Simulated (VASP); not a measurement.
Method: PBE GGA, VASP's PBE PAW potentials (set 64) (plane waves; VASP).

The input files of a VASP run:

POSCAR:
```
ZrSe2
6.8962710
  0.2762732906  -0.4785194102   0.0000000000
  0.2762732906   0.4785194102   0.0000000000
  0.0000000000   0.0000000000   1.0000000195
Zr Se
1 2
Cartesian
  0.2762732906   0.4785194102   0.0000000000
  0.2762732906   0.1595067891   0.2286666009
  0.2762732906  -0.1595067891   0.7713334187
```

KPOINTS:
```
kpoints
0
gamma
 6 6 3
```

**INCAR**
```
# general
SYSTEM  = ZrSe2
PREC    = Accurate
ENCUT   = 520   # plane-wave cut-off (eV)
LREAL   = .False.
LASPH   = .True.

# electronic loop
EDIFF   = 1E-6   # SCF stop (eV)
NELM    = 100
ALGO    = Normal
LMAXMIX = 4   # l cut-off of mixed one-centre charges

# smearing
ISMEAR  = 0   # Gaussian
SIGMA   = 0.05   # width (eV)

# functional
GGA     = PE   # PBE

# output
LWAVE   = .False.
LCHARG  = .True.
```

POTCAR, in this order: Zr_sv Se (PBE.64 set). Program: vasp_std.

Output

### OUTCAR
```
 ion  position               nearest neighbor table
   1  0.000  0.000  0.000-   2 2.71   3 2.71   3 2.71   2 2.71   3 2.71   2 2.71
   2  0.333  0.667  0.229-   1 2.71   1 2.71   1 2.71
   3  0.667  0.333  0.771-   1 2.71   1 2.71   1 2.71
  LATTYP: Found a hexagonal cell.
 ALAT       =     3.8105111678
 C/A-ratio  =     1.8098021056
 Subroutine PRICEL returns:
 Original cell was already a primitive cell.
 Subroutine GETGRP returns: Found 12 space group operations
The static configuration has the point symmetry D_3d.
The dynamic configuration has the point symmetry D_3d.
 Subroutine INISYM returns: Found 12 space group operations
 Subroutine IBZKPT returns following result:
 Found     17 irreducible k-points:

 Following reciprocal coordinates:
            Coordinates               Weight
  0.000000  0.000000  0.000000      1.000000
  0.166667  0.000000  0.000000      6.000000
  0.333333 -0.000000  0.000000      6.000000
  0.500000 -0.000000  0.000000      3.000000
  0.166667  0.166667  0.000000      6.000000
  0.333333  0.166667  0.000000     12.000000
  0.333333  0.333333  0.000000      2.000000
  0.000000  0.000000  0.333333      2.000000
  0.166667  0.000000  0.333333      6.000000
  0.000000  0.166667  0.333333      6.000000
  0.333333 -0.000000  0.333333      6.000000
 -0.000000  0.333333  0.333333      6.000000
  0.500000 -0.000000  0.333333      6.000000
  0.166667  0.166667  0.333333     12.000000
  0.333333  0.166667  0.333333     12.000000
 -0.166667  0.500000  0.333333     12.000000
  0.333333  0.333333  0.333333      4.000000
   k-points           NKPTS =     17   k-points in BZ     NKDIM =     17   number of bands    NBANDS=     16
   number of dos      NEDOS =    301   number of ions     NIONS =      3
   total plane-waves  NPLWV =  42336
   dimension x,y,z NGX =    28 NGY =   28 NGZ =   54
   dimension x,y,z NGXF=    56 NGYF=   56 NGZF=  108
   ions per type =               1   2
   PREC   = accura    normal or accurate (medium, high low for compatibility)
   ISTART =      0    job   : 0-new  1-cont  2-samecut
   ICHARG =      2    charge: 1-file 2-atom 10-const
   ISPIN  =      1    spin polarized calculation?
   LNONCOLLINEAR =      F non collinear calculations
   LSORBIT =      F    spin-orbit coupling
   INIWAV =      1    electr: 0-lowe 1-rand  2-diag
   ENCUT  =  520.0 eV  38.22 Ry    6.18 a.u.   7.09  7.09 12.82*2*pi/ulx,y,z
   NELM   =    100;   NELMIN=  2; NELMDL= -5     # of ELM steps
   EDIFF  = 0.1E-05   stopping-criterion for ELM
   LREAL  =      F    real-space projection
   NLSPLINE    = F    spline interpolate recip. space projectors
   LMAXMIX     =    4 max onsite mixed and CHGCAR
   VOSKOWN=      0    Vosko Wilk Nusair interpolation
   EDIFFG = 0.1E-04   stopping-criterion for IOM
   NSW    =      0    number of steps for IOM
   NBLOCK =      1;   KBLOCK =      1    inner block; outer block
   IBRION =     -1    ionic relax: 0-MD 1-quasi-New 2-CG
   NFREE  =      0    steps in history (QN), initial steepest desc. (CG)
   ISIF   =      2    stress and relaxation
   ISYM   =      2    0-nonsym 1-usesym 2-fastsym
   TEIN   =    0.0    initial temperature
   TEBEG  =    0.0;   TEEND  =   0.0 temperature during run
   SMASS  =  -3.00    Nose mass-parameter (am)
   PSTRESS=    0.0 pullay stress
   NELECT =      24.0000    total number of electrons
   EFERMI =   0.00;   METHOD = LEGACY
   ISMEAR =     0;   SIGMA  =   0.05  broadening in eV -4-tet -1-fermi 0-gaus
   IALGO  =     38    algorithm
   LDIAG  =      T    sub-space diagonalisation (order eigenvalues)
   IMIX   =      4    mixing-type and parameters
     AMIX     =   0.40;   BMIX     =  1.00
     AMIX_MAG =   1.60;   BMIX_MAG =  1.00
     AMIN     =   0.10
...
```

### OSZICAR
```
       N       E                     dE             d eps       ncg     rms          rms(c)
DAV:   1     0.180463418595E+03    0.18046E+03   -0.11414E+04   544   0.133E+03
DAV:   2    -0.101536640233E+02   -0.19062E+03   -0.18873E+03   720   0.297E+02
DAV:   3    -0.209969365885E+02   -0.10843E+02   -0.10830E+02  1000   0.680E+01
DAV:   4    -0.212983443174E+02   -0.30141E+00   -0.30134E+00   696   0.902E+00
DAV:   5    -0.213042464245E+02   -0.59021E-02   -0.59019E-02   888   0.113E+00    0.131E+01
DAV:   6    -0.196414072200E+02    0.16628E+01   -0.78808E+00   648   0.146E+01    0.531E+00
DAV:   7    -0.195858261391E+02    0.55581E-01   -0.48295E-01   744   0.421E+00    0.246E+00
DAV:   8    -0.195827896272E+02    0.30365E-02   -0.95584E-02   696   0.193E+00    0.498E-01
DAV:   9    -0.195845041058E+02   -0.17145E-02   -0.90243E-03   816   0.713E-01    0.234E-01
DAV:  10    -0.195848022002E+02   -0.29809E-03   -0.12921E-03   648   0.281E-01    0.719E-02
DAV:  11    -0.195848320136E+02   -0.29813E-04   -0.86061E-05   744   0.649E-02    0.254E-02
DAV:  12    -0.195848569047E+02   -0.24891E-04   -0.56074E-05   632   0.472E-02    0.105E-02
DAV:  13    -0.195848616859E+02   -0.47812E-05   -0.47647E-06   776   0.139E-02    0.356E-03
DAV:  14    -0.195848619514E+02   -0.26548E-06   -0.12837E-06   528   0.740E-03
   1 F= -.19584862E+02 E0= -.19584862E+02  d E =-.169908E-11
```

### OUTCAR
```
------------------------ aborting loop because EDIFF is reached ----------------------------------------
  FORCE on cell =-STRESS in cart. coord.  units (eV):
  Direction    XX          YY          ZZ          XY          YZ          ZX
  --------------------------------------------------------------------------------------
  Total       -0.0325084     -0.0325084      0.0239995      0.0000000     -0.0000000      0.0000000
  in kB       -0.6006122     -0.6006122      0.4434054      0.0000000     -0.0000000      0.0000000
  external PRESSURE =      -0.2526063 kB  Pullay stress =       0.0000000 kB
  volume of cell :       86.72
      direct lattice vectors                 reciprocal lattice vectors
     1.905255482 -3.299999531  0.000000000     0.262431996 -0.151515173  0.000000000
     1.905255482  3.299999531  0.000000000     0.262431996  0.151515173  0.000000000
     0.000000000  0.000000000  6.896271135     0.000000000  0.000000000  0.145005900
  FREE ENERGIE OF THE ION-ELECTRON SYSTEM (eV)
  ---------------------------------------------------
  free  energy   TOTEN  =       -19.5848619514 eV

  energy  without entropy=      -19.5848619514  energy(sigma->0) =      -19.58486195
```
(Selected blocks of OUTCAR.)

Without a dispersion term in the relaxation, distances and binding between the weakly bound layers, chains or molecules are unreliable, and so is what depends on them.

The compound is ZrSe2 in the 1T layered structure. It was relaxed first, which changed the volume by +15 %.
